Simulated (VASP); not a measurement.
# LiGe4N3 (P-43m) in VASP: notebook, part 2 of 2

VASP 6.6.1. The steps go on from the part before.

### Step 5. Relaxation of cell and atoms, PBE

This run uses another cell than the first one, of 16.65 Å³/atom, 1.175 times its volume.

File INCAR:

```
SYSTEM = LiGe4N3
  ALGO = Fast
  EDIFF = 1E-4
  EDIFFG = -0.08
  ENCUT = 520
  GGA = PE
  IBRION = 2
  ISIF = 3
  ISMEAR = 0
  LASPH = .TRUE.
  LCHARG = .FALSE.
  LREAL = .FALSE.
  LWAVE = .FALSE.
  NELM = 60
  NSW = 24
  PREC = Normal
  SIGMA = 0.15
```

File KPOINTS:

```
k-points
0
G
  3 3 3
  0 0 0
```

File POSCAR:

```
LiGe4N3
1.0
    5.1070486400      0.0000000000      0.0000000000
    0.0000000000      5.1070486400      0.0000000000
    0.0000000000      0.0000000000      5.1070486400
Li Ge N
1 4 3
Direct
    0.0000000000      0.0000000000      0.0000000000
    0.2425999900      0.2425999900      0.2425999900
    0.2425999900      0.7574000100      0.7574000100
    0.7574000100      0.7574000100      0.2425999900
    0.7574000100      0.2425999900      0.7574000100
    0.5000000000      0.0000000000      0.0000000000
    0.0000000000      0.5000000000      0.0000000000
    0.0000000000      0.0000000000      0.5000000000
```

Potentials or basis: VASP PAW PBE potentials, release 64 (Li_sv, Ge_d, N).

On the command line:

```
cat potpaw_PBE.64/Li_sv/POTCAR potpaw_PBE.64/Ge_d/POTCAR potpaw_PBE.64/N/POTCAR > POTCAR
mpirun -np 1 vasp_std > vasp.out
```

OUTCAR:

```text
SYSTEM = LiGe4N3
   EDIFF = 1E-4
   EDIFFG = -0.08
   ENCUT = 520
   GGA = PE
   IBRION = 2
   ISIF = 3
   ISMEAR = 0
   LASPH = .TRUE.
   LREAL = .FALSE.
   NELM = 60
   NSW = 24
   PREC = Normal

 ion  position               nearest neighbor table
   1  0.000  0.000  0.000-   2 2.15   3 2.15   4 2.15   5 2.15
   2  0.243  0.243  0.243-   1 2.15   6 2.19   7 2.19   8 2.19
   3  0.243  0.757  0.757-   1 2.15   6 2.19   7 2.19   8 2.19
   4  0.757  0.757  0.243-   1 2.15   6 2.19   7 2.19   8 2.19
   5  0.757  0.243  0.757-   1 2.15   6 2.19   7 2.19   8 2.19
   6  0.500  0.000  0.000-   2 2.19   3 2.19   4 2.19   5 2.19
   7  0.000  0.500  0.000-   2 2.19   3 2.19   4 2.19   5 2.19
   8  0.000  0.000  0.500-   2 2.19   3 2.19   4 2.19   5 2.19

  LATTYP: Found a simple cubic cell.
 ALAT       =     5.1070486400

  Lattice vectors:

 A1 = (   5.1070486400,   0.0000000000,   0.0000000000)
 A2 = (   0.0000000000,   5.1070486400,   0.0000000000)
[... 175 lines left out ...]
 cond. band min:       4.2352502008   @ k =   0.3333   0.0000   0.0000
 fundamental gap:      0.0577717133
 Fermi energy:         4.2349502835
[... 503 lines left out ...]
     43       7.5417      0.00000
     44       8.3122      0.00000

[... ionic steps 4 to 10 ...]

--------------------------------------- Ionic step       11  -------------------------------------------

 number of electron      74.0000085 magnetization

------------------------ aborting loop because EDIFF is reached ----------------------------------------
[... 79 lines left out ...]
--------------------------------------- Ionic step       13  -------------------------------------------

 number of electron      74.0000095 magnetization

 Free energy of the ion-electron system (eV)
  ---------------------------------------------------
  ext. energy  EPLUGINS =         0.00000000
  ---------------------------------------------------
  free energy    TOTEN  =       -42.42433336 eV

  energy without entropy =      -42.41570564  energy(sigma->0) =      -42.42001950

 E-fermi :   7.0237     XC(G=0): -11.4124

 val. band max:        6.6304981914   @ k =   0.3333   0.3333   0.3333
 cond. band min:       7.0692584549   @ k =   0.0000   0.0000   0.0000
 fundamental gap:      0.4387602636
 Fermi energy:         7.0237361068
[... 221 lines left out ...]
  FREE ENERGIE OF THE ION-ELECTRON SYSTEM (eV)
  ---------------------------------------------------
  free  energy   TOTEN  =       -42.4243333597 eV

  energy  without entropy=      -42.4157056351  energy(sigma->0) =      -42.42001950

 reached required accuracy - stopping structural energy minimisation
```

CONTCAR:

```text
LiGe4N3
   1.00000000000000
     4.6530886462358234    0.0000000000000000   -0.0000000000000000
     0.0000000000000000    4.6530886462358234    0.0000000000000000
    -0.0000000000000000    0.0000000000000000    4.6530886462358234
  Li              Ge              N
     1     4     3
Direct
     0.0000000000000000    0.0000000000000000    0.0000000000000000
     0.2938554780565291    0.2938554780565291    0.2938554780565291
     0.2938554780565291    0.7061445219434708    0.7061445219434708
     0.7061445219434708    0.7061445219434708    0.2938554780565291
     0.7061445219434709    0.2938554780565291    0.7061445219434708
     0.5000000000000000    0.0000000000000000    0.0000000000000000
     0.0000000000000000    0.5000000000000000    0.0000000000000000
     0.0000000000000000    0.0000000000000000    0.5000000000000000

  0.00000000E+00  0.00000000E+00  0.00000000E+00
  0.00000000E+00  0.00000000E+00  0.00000000E+00
  0.00000000E+00  0.00000000E+00  0.00000000E+00
  0.00000000E+00  0.00000000E+00  0.00000000E+00
  0.00000000E+00  0.00000000E+00  0.00000000E+00
  0.00000000E+00  0.00000000E+00  0.00000000E+00
  0.00000000E+00  0.00000000E+00  0.00000000E+00
  0.00000000E+00  0.00000000E+00  0.00000000E+00
```

Wall time 2.5 min (1 thread of Intel Xeon Platinum 8488C (Sapphire Rapids), shared host); peak memory 0.17 GiB.

The run converged, but some of its settings lie outside the range that counts as converged, so its numbers aren't taken as properties of the crystal.

What came out:

```
Free energy                            : -42.4243 eV
Relaxed volume                         : 12.59 Å³/atom
Relaxed cell                           : a = 4.653 Å, b = 4.653 Å, c = 4.653 Å, α = 90.00°, β = 90.00°, γ = 90.00°
Space group after relaxing (to 0.05 Å) : P-43m (No. 215)
Energy gained by relaxing              : 592.9 meV/atom
Ionic steps                            : 13
Largest force after relaxing           : 0.046 eV/Å
Band gap on the k mesh                 : none (metal or under the smearing width)
```

Caveat: the k mesh is coarse (spacing up to 0.41 Å⁻¹), so the values aren't converged; the cutoff is under 1.25 times the usual one of these potentials, so pressure, stress and relaxed cells hold a basis-set (Pulay) error; the volume moved by over 15 % at a fixed basis, so the end points are rough; the relaxation stopped at a loose force limit of 0.08 eV/Å, so its end isn't a converged minimum.

### Step 6. Relaxation of cell and atoms, PBE

INCAR is that of step 5.

File KPOINTS:

```
k-points
0
G
  5 5 1
  0 0 0
```

File POSCAR:

```
LiGe4N3
1.0
    3.2000000000      0.0000000000      0.0000000000
   -1.6000000000      2.7712812900      0.0000000000
    0.0000000000      0.0000000000     12.8000000000
Li Ge N
1 4 3
Direct
    0.0000000000      0.0000000000      0.0000000000
    0.6666666700      0.3333333300      0.1700000000
    0.3333333300      0.6666666700      0.8300000000
    0.6666666700      0.3333333300      0.6000000000
    0.3333333300      0.6666666700      0.4000000000
    0.3333333300      0.6666666700      0.0900000000
    0.6666666700      0.3333333300      0.9100000000
    0.0000000000      0.0000000000      0.5000000000
```

Potentials or basis: VASP PAW PBE potentials, release 64 (Li_sv, Ge_d, N).

On the command line:

```
cat potpaw_PBE.64/Li_sv/POTCAR potpaw_PBE.64/Ge_d/POTCAR potpaw_PBE.64/N/POTCAR > POTCAR
mpirun -np 1 vasp_std > vasp.out
```

OUTCAR:

```text
SYSTEM = LiGe4N3
   EDIFF = 1E-4
   EDIFFG = -0.08
   ENCUT = 520
   GGA = PE
   IBRION = 2
   ISIF = 3
   ISMEAR = 0
   LASPH = .TRUE.
   LREAL = .FALSE.
   NELM = 60
   NSW = 24
   PREC = Normal

 ion  position               nearest neighbor table
   1  0.000  0.000  0.000-   6 2.18   7 2.18   6 2.18   7 2.18   7 2.18   6 2.18
   2  0.667  0.333  0.170-   6 2.11   6 2.11   6 2.11
   3  0.333  0.667  0.830-   7 2.11   7 2.11   7 2.11
   4  0.667  0.333  0.600-   8 2.25   8 2.25   8 2.25
   5  0.333  0.667  0.400-   8 2.25   8 2.25   8 2.25
   6  0.333  0.667  0.090-   2 2.11   2 2.11   2 2.11   1 2.18   1 2.18   1 2.18
   7  0.667  0.333  0.910-   3 2.11   3 2.11   3 2.11   1 2.18   1 2.18   1 2.18
   8  0.000  0.000  0.500-   4 2.25   5 2.25   5 2.25   4 2.25   4 2.25   5 2.25

  LATTYP: Found a hexagonal cell.
 ALAT       =     3.2000000000
 C/A-ratio  =     4.0000000000

  Lattice vectors:

 A1 = (   3.2000000000,   0.0000000000,   0.0000000000)
 A2 = (  -1.6000000000,   2.7712812900,   0.0000000000)
 A3 = (   0.0000000000,   0.0000000000,  12.8000000000)

Analysis of symmetry for initial positions (statically):
=====================================================================
 Subroutine PRICEL returns:
 Original cell was already a primitive cell.

 Routine SETGRP: Setting up the symmetry group for a
 hexagonal supercell.

 Subroutine GETGRP returns: Found 12 space group operations
 (whereof 12 operations were pure point group operations)
 out of a pool of 24 trial point group operations.

The static configuration has the point symmetry D_3d.

Analysis of symmetry for dynamics (positions and initial velocities):
=====================================================================
 Subroutine PRICEL returns:
 Original cell was already a primitive cell.

 Routine SETGRP: Setting up the symmetry group for a
 hexagonal supercell.

 Subroutine GETGRP returns: Found 12 space group operations
 (whereof 12 operations were pure point group operations)
 out of a pool of 24 trial point group operations.

The dynamic configuration has the point symmetry D_3d.

 Subroutine INISYM returns: Found 12 space group operations
 (whereof 12 operations are pure point group operations),
 and found     1 'primitive' translations

----------------------------------------------------------------------------------------

                                     Primitive cell

  volume of cell :     113.5117

  direct lattice vectors                    reciprocal lattice vectors
     3.200000000  0.000000000  0.000000000     0.312500000  0.180421959  0.000000000
    -1.600000000  2.771281290  0.000000000     0.000000000  0.360843919  0.000000000
     0.000000000  0.000000000 12.800000000     0.000000000  0.000000000  0.078125000

  length of vectors
     3.200000000  3.199999998 12.800000000     0.360843918  0.360843919  0.078125000

  position of ions in fractional coordinates (direct lattice)
     0.000000000  0.000000000  0.000000000
     0.666666670  0.333333330  0.170000000
     0.333333330  0.666666670  0.830000000
     0.666666670  0.333333330  0.600000000
     0.333333330  0.666666670  0.400000000
     0.333333330  0.666666670  0.090000000
     0.666666670  0.333333330  0.910000000
     0.000000000  0.000000000  0.500000000

  ion indices of the primitive-cell ions
   primitive index   ion index
                 1           1
[... 37 lines left out ...]
  0.200000  0.000000  0.000000      6.000000
  0.400000  0.000000  0.000000      6.000000
  0.200000  0.200000  0.000000      6.000000
  0.400000  0.200000  0.000000      6.000000
   k-points           NKPTS =      5   k-points in BZ     NKDIM =      5   number of bands    NBANDS=     44
   number of dos      NEDOS =    301   number of ions     NIONS =      8
   total plane-waves  NPLWV =  23328
   dimension x,y,z NGX =    18 NGY =   18 NGZ =   72
   dimension x,y,z NGXF=    36 NGYF=   36 NGZF=  144
   ions per type =               1   4   3
   NGX,Y,Z   is equivalent  to a cutoff of   9.35,  9.35,  9.35 a.u.
   NGXF,Y,Z  is equivalent  to a cutoff of  18.70, 18.70, 18.70 a.u.
 SYSTEM =  LiGe4N3
   PREC   = normal    normal or accurate (medium, high low for compatibility)
   ISTART =      0    job   : 0-new  1-cont  2-samecut
   ICHARG =      2    charge: 1-file 2-atom 10-const
   ISPIN  =      1    spin polarized calculation?
   LNONCOLLINEAR =      F non collinear calculations
   LSORBIT =      F    spin-orbit coupling
   LASPH  =      T    aspherical Exc in radial PAW
   ENCUT  =  520.0 eV  38.22 Ry    6.18 a.u.   5.95  5.95 23.80*2*pi/ulx,y,z
   NELM   =     60;   NELMIN=  2; NELMDL= -5     # of ELM steps
   EDIFF  = 0.1E-03   stopping-criterion for ELM
   LREAL  =      F    real-space projection
   EDIFFG = -.8E-01   stopping-criterion for IOM
   NSW    =     24    number of steps for IOM
   IBRION =      2    ionic relax: 0-MD 1-quasi-New 2-CG
   NFREE  =      1    steps in history (QN), initial steepest desc. (CG)
   ISIF   =      3    stress and relaxation
   ISYM   =      2    0-nonsym 1-usesym 2-fastsym
   POTIM  = 0.5000    time-step for ionic-motion
   TEBEG  =    0.0;   TEEND  =   0.0 temperature during run
   PSTRESS=    0.0 pullay stress
   NELECT =      74.0000    total number of electrons
   NUPDOWN=      -1.0000    fix difference up-down
   EMIN   =  10.00;   EMAX   =-10.00  energy-range for DOS
   EFERMI =   0.00;   METHOD = LEGACY
   ISMEAR =     0;   SIGMA  =   0.15  broadening in eV -4-tet -1-fermi 0-gaus
   EFERMI_NEDOS =   21; number of points for ismear=-14 and -15
   IALGO  =     68    algorithm
   IMIX   =      4    mixing-type and parameters
     AMIX     =   0.40;   BMIX     =  1.00
     AMIX_MAG =   1.60;   BMIX_MAG =  1.00
  volume/ion in A,a.u.               =      14.19        95.75
  Fermi-wavevector in a.u.,A,eV,Ry     =   1.419510  2.682486 27.415869  2.015010
  Thomas-Fermi vector in A             =   2.540523
   LORBIT       =      0    0 simple, 1 ext, 2 COOP (PROOUT), +10 PAW based schemes
   GGA     = PE    functional components
   LHFCALC =     F    Hartree Fock is set to
   AEXX    =    0.0000 exact exchange contribution
   IVDW    =     0    specifies the selected vdW correction
   LEPSILON=     F    determine dielectric tensor
   LRPA    =     F    only Hartree local field effects (RPA)
 conjugate gradient relaxation of ions
 non-spin polarized calculation
 RMM-DIIS sequential band-by-band and
 Gauss-broadening in eV      SIGMA  =   0.15
  energy-cutoff  :      520.00
  volume of cell :      113.51
 maximum number of plane-waves:      3072
   NGX = 11   NGY = 11   NGZ = 47

--------------------------------------- Ionic step        1  -------------------------------------------

 number of electron      73.9999774 magnetization

 Free energy of the ion-electron system (eV)
  ---------------------------------------------------
  ext. energy  EPLUGINS =         0.00000000
  ---------------------------------------------------
  free energy    TOTEN  =       -42.89910088 eV

  energy without entropy =      -42.86619109  energy(sigma->0) =      -42.88264599

------------------------ aborting loop because EDIFF is reached ----------------------------------------

  FORCE on cell =-STRESS in cart. coord.  units (eV):
  Direction    XX          YY          ZZ          XY          YZ          ZX
  --------------------------------------------------------------------------------------
  -------------------------------------------------------------------------------------
  Total       -5.5385202     -5.5385202      0.2379139      0.0000000      0.0000000      0.0000000
  in kB      -78.1742580    -78.1742578      3.3580703      0.0000000      0.0000000      0.0000000
  external PRESSURE =     -50.9968152 kB  Pullay stress =       0.0000000 kB
[... 107 lines left out ...]
  FREE ENERGIE OF THE ION-ELECTRON SYSTEM (eV)
  ---------------------------------------------------
  free  energy   TOTEN  =       -43.3772969521 eV

  energy  without entropy=      -43.3415629783  energy(sigma->0) =      -43.35942997

[... ionic steps 4 to 14 ...]

--------------------------------------- Ionic step       15  -------------------------------------------

 number of electron      74.0000110 magnetization

------------------------ aborting loop because EDIFF is reached ----------------------------------------
[... 79 lines left out ...]
--------------------------------------- Ionic step       17  -------------------------------------------

 number of electron      74.0000053 magnetization

 Free energy of the ion-electron system (eV)
  ---------------------------------------------------
  ext. energy  EPLUGINS =         0.00000000
  ---------------------------------------------------
  free energy    TOTEN  =       -43.71541081 eV

  energy without entropy =      -43.67588124  energy(sigma->0) =      -43.69564603

 E-fermi :   6.5417     XC(G=0): -11.2099

 val. band max:        6.5304560579   @ k =   0.4000   0.2000   0.0000
 cond. band min:       6.9442215558   @ k =   0.2000   0.0000   0.0000
 fundamental gap:      0.4137654980
 Fermi energy:         6.5417453986

 k-point     1 :       0.0000    0.0000    0.0000
  band No.  band energies     occupation
      1     -39.2604      2.00000
      2     -18.4377      2.00000
      3     -18.4377      2.00000
      4     -18.4317      2.00000
      5     -18.4317      2.00000
      6     -18.4290      2.00000
[... 259 lines left out ...]
  FREE ENERGIE OF THE ION-ELECTRON SYSTEM (eV)
  ---------------------------------------------------
  free  energy   TOTEN  =       -43.7154108146 eV

  energy  without entropy=      -43.6758812362  energy(sigma->0) =      -43.69564603

 reached required accuracy - stopping structural energy minimisation
```

It took 2.9 min on 1 thread of Intel Xeon Platinum 8488C (Sapphire Rapids), shared host; peak memory 0.17 GiB.

The run converged, but some of its settings lie outside the range that counts as converged, so its numbers aren't taken as properties of the crystal.

Results:

| Quantity | Value |
| --- | --- |
| Free energy | -43.7154 eV |
| Relaxed volume | 13.07 Å³/atom |
| Relaxed cell | a = 3.062 Å, b = 3.062 Å, c = 12.878 Å, α = 90.00°, β = 90.00°, γ = 120.00° |
| Space group after relaxing (to 0.05 Å) | P-3m1 (No. 164) |
| Energy gained by relaxing | 102.0 meV/atom |
| Ionic steps | 17 |
| Largest force after relaxing | 0.030 eV/Å |
| Band gap on the k mesh | none (metal or under the smearing width) |

Caveat: the k mesh is coarse (spacing up to 0.49 Å⁻¹), so the values aren't converged; the cutoff is under 1.25 times the usual one of these potentials, so pressure, stress and relaxed cells hold a basis-set (Pulay) error; the relaxation stopped at a loose force limit of 0.08 eV/Å, so its end isn't a converged minimum.
